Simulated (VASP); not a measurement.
# Y5Sc3 (I4/mmm) in VASP: a series of runs, part 2 of 2

VASP 6.6.1. Earlier steps stand in the parts before.

## Step 3: Single point, r2SCAN

POSCAR reads:

```
Y5Sc3
1.0
    0.0000000000      4.9294323408      4.9294323408
    4.9294323408      0.0000000000      4.9294323408
    4.9294323408      4.9294323408      0.0000000000
Y Sc
5 3
Direct
    0.0000000000      0.0000000000      0.0000000000
    0.0000000000      0.5000000000      0.5000000000
    0.5000000000      0.0000000000      0.0000000000
    0.5000000000      0.5000000000      0.0000000000
    0.5000000000      0.5000000000      0.5000000000
    0.0000000000      0.0000000000      0.5000000000
    0.0000000000      0.5000000000      0.0000000000
    0.5000000000      0.0000000000      0.5000000000
```

INCAR.step1 reads:

```
  ALGO = Normal
  EDIFF = 1E-5
  ENCUT = 550
  GGA = PE
  GGA_COMPAT = F
  ISMEAR = -1
  LASPH = T
  LCHARG = F
  LREAL = F
  LWAVE = T
  NBANDS = 54
  NELM = 120
  PREC = Accurate
  SIGMA = 0.05
```

INCAR.step2 reads:

```
  ALGO = Normal
  EDIFF = 1E-6
  ENCUT = 550
  GGA_COMPAT = F
  ISIF = 2
  ISMEAR = -1
  ISTART = 1
  LASPH = T
  LCHARG = F
  LMIXTAU = T
  LREAL = F
  LWAVE = F
  METAGGA = R2SCAN
  NBANDS = 54
  NELM = 120
  PREC = Accurate
  SIGMA = 0.05
```

KPOINTS reads:

```
k-points
0
Gamma
  4 4 4
```

Potentials or basis: VASP PAW PBE potentials, release 64 (Y_sv, Sc_sv).

On the command line:

```sh
> cat potpaw_PBE.64/Y_sv/POTCAR potpaw_PBE.64/Sc_sv/POTCAR > POTCAR
> cp INCAR.step1 INCAR
> mpirun -np 1 vasp_std > vasp.out
> cp INCAR.step2 INCAR
> mpirun -np 1 vasp_std > vasp.out
```

OUTCAR:

```text
EDIFF = 1E-6
   ENCUT = 550
   ISIF = 2
   ISMEAR = -1
   ISTART = 1
   LASPH = T
   LREAL = F
   METAGGA = R2SCAN
   NELM = 120
   PREC = Accurate

 ion  position               nearest neighbor table
   1  0.000  0.000  0.000-   3 3.49   6 3.49   7 3.49   2 3.49   6 3.49   8 3.49   2 3.49   4 3.49
                             7 3.49   3 3.49   4 3.49   8 3.49
   2  0.000  0.500  0.500-   5 3.49   6 3.49   7 3.49   1 3.49   4 3.49   7 3.49   1 3.49   6 3.49
                             8 3.49   4 3.49   5 3.49   8 3.49
   3  0.500  0.000  0.000-   1 3.49   4 3.49   8 3.49   5 3.49   6 3.49   8 3.49   4 3.49   5 3.49
                             7 3.49   1 3.49   6 3.49   7 3.49
   4  0.500  0.500  0.000-   3 3.49   5 3.49   7 3.49   2 3.49   5 3.49   8 3.49   1 3.49   3 3.49
                             8 3.49   1 3.49   2 3.49   7 3.49
   5  0.500  0.500  0.500-   2 3.49   4 3.49   8 3.49   3 3.49   4 3.49   7 3.49   3 3.49   6 3.49
                             8 3.49   2 3.49   6 3.49   7 3.49
   6  0.000  0.000  0.500-   1 3.49   2 3.49   1 3.49   3 3.49   2 3.49   5 3.49   3 3.49   5 3.49

   7  0.000  0.500  0.000-   1 3.49   2 3.49   4 3.49   2 3.49   5 3.49   1 3.49   3 3.49   3 3.49
                             4 3.49   5 3.49
   8  0.500  0.000  0.500-   3 3.49   5 3.49   1 3.49   3 3.49   4 3.49   2 3.49   4 3.49   5 3.49
                             1 3.49   2 3.49

  LATTYP: Found a face centered cubic cell.
 ALAT       =     9.8588646816

  Lattice vectors:

 A1 = (   0.0000000000,   4.9294323408,   4.9294323408)
 A2 = (   4.9294323408,   0.0000000000,   4.9294323408)
 A3 = (   4.9294323408,   4.9294323408,   0.0000000000)

Analysis of symmetry for initial positions (statically):
=====================================================================
 Subroutine PRICEL returns:
 Original cell was already a primitive cell.

 Routine SETGRP: Setting up the symmetry group for a
 face centered cubic supercell.

 Subroutine GETGRP returns: Found 16 space group operations
 (whereof  4 operations were pure point group operations)
 out of a pool of 48 trial point group operations.

The static configuration has the point symmetry C_2h.
[... 142 lines left out ...]
   AEXX    =    0.0000 exact exchange contribution
   IVDW    =     0    specifies the selected vdW correction
   LEPSILON=     F    determine dielectric tensor
   LRPA    =     F    only Hartree local field effects (RPA)
 non-spin polarized calculation
  energy-cutoff  :      550.00
  volume of cell :      239.56
 maximum number of plane-waves:      7060
 NGX is ok and might be reduce to    54
   NGX = 27   NGY = 27   NGZ = 27

 number of electron      87.9999997 magnetization

 Free energy of the ion-electron system (eV)
  ---------------------------------------------------
  ext. energy  EPLUGINS =         0.00000000
  ---------------------------------------------------
  free energy    TOTEN  =      -134.81892559 eV

  energy without entropy =     -134.68136095  energy(sigma->0) =     -134.75014327

 E-fermi :   3.2639     XC(G=0): -10.2225

 val. band max:        3.2613103941   @ k =  -0.2500   0.5000   0.2500
 cond. band min:       3.2673673272   @ k =   0.2500   0.0000   0.0000
 fundamental gap:      0.0060569331
 Fermi energy:         3.2639104762

 k-point     1 :       0.0000    0.0000    0.0000
  band No.  band energies     occupation
      1     -48.6777      2.00000
      2     -48.6215      2.00000
      3     -48.6210      2.00000
      4     -40.7528      2.00000
      5     -40.7074      2.00000
      6     -40.7074      2.00000
[... 730 lines left out ...]
     53       4.6650      0.00000
     54       4.6678      0.00000

------------------------ aborting loop because EDIFF is reached ----------------------------------------

  FORCE on cell =-STRESS in cart. coord.  units (eV):
  Direction    XX          YY          ZZ          XY          YZ          ZX
  --------------------------------------------------------------------------------------
  -------------------------------------------------------------------------------------
  Total       -0.1608733      0.3027010      0.3027010      0.0000000      0.0000000      0.0000000
  in kB       -1.0759049      2.0244342      2.0244342      0.0000000      0.0000000      0.0000000
  external PRESSURE =       0.9909878 kB  Pullay stress =       0.0000000 kB

 VOLUME and BASIS-vectors are now :
 -----------------------------------------------------------------------------
  energy-cutoff  :      550.00
  volume of cell :      239.56
      direct lattice vectors                 reciprocal lattice vectors
     0.000000000  4.929432341  4.929432341    -0.101431558  0.101431558  0.101431558
     4.929432341  0.000000000  4.929432341     0.101431558 -0.101431558  0.101431558
     4.929432341  4.929432341  0.000000000     0.101431558  0.101431558 -0.101431558

 POSITION                                       TOTAL-FORCE (eV/Angst)
 -----------------------------------------------------------------------------------
      0.00000      0.00000      0.00000         0.000000     -0.000000      0.000000
      4.92943      2.46472      2.46472        -0.000000     -0.000000      0.000000
      0.00000      2.46472      2.46472         0.000000     -0.000000      0.000000
      2.46472      2.46472      4.92943         0.000000     -0.000000      0.000000
      4.92943      4.92943      4.92943         0.000000      0.000000      0.000000
      2.46472      2.46472      0.00000         0.000000     -0.000000      0.000000
      2.46472      0.00000      2.46472         0.000000     -0.000000      0.000000
      2.46472      4.92943      2.46472        -0.000000      0.000000     -0.000000
 -----------------------------------------------------------------------------------
    total drift:                               -0.000000      0.000000     -0.000000

  FREE ENERGIE OF THE ION-ELECTRON SYSTEM (eV)
  ---------------------------------------------------
  free  energy   TOTEN  =      -134.8189255872 eV

  energy  without entropy=     -134.6813609453  energy(sigma->0) =     -134.75014327
```

OUTCAR.step1:

```text
EDIFF = 1E-5
   ENCUT = 550
   GGA = PE
   ISMEAR = -1
   LASPH = T
[... 980 lines left out ...]
      4.92943      4.92943      4.92943        -0.000000     -0.000000     -0.000000
      2.46472      2.46472      0.00000         0.000000      0.000000      0.000000
      2.46472      0.00000      2.46472        -0.000000     -0.000000      0.000000
      2.46472      4.92943      2.46472        -0.000000     -0.000000      0.000000
 -----------------------------------------------------------------------------------
    total drift:                               -0.000000      0.000000     -0.000000

  FREE ENERGIE OF THE ION-ELECTRON SYSTEM (eV)
  ---------------------------------------------------
  free  energy   TOTEN  =       -50.4709837336 eV

  energy  without entropy=      -50.3551244144  energy(sigma->0) =      -50.41305407
```

Wall time 9.9 min (1 thread of Intel Xeon 6975P-C (Granite Rapids), shared host); peak memory 0.52 GiB.

Results:

```
Free energy            : -134.8189 eV
Pressure               : 0.1 GPa
Band gap on the k mesh : zero (bands 44 and 45 overlap by 0.53 eV)
```

Stress tensor (GPa, compression positive):
```
-0.11  0.00  0.00
 0.00  0.20  0.00
 0.00  0.00  0.20
```

Caveat: the PAW data sets were made with another functional, which shifts forces and pressure a little.
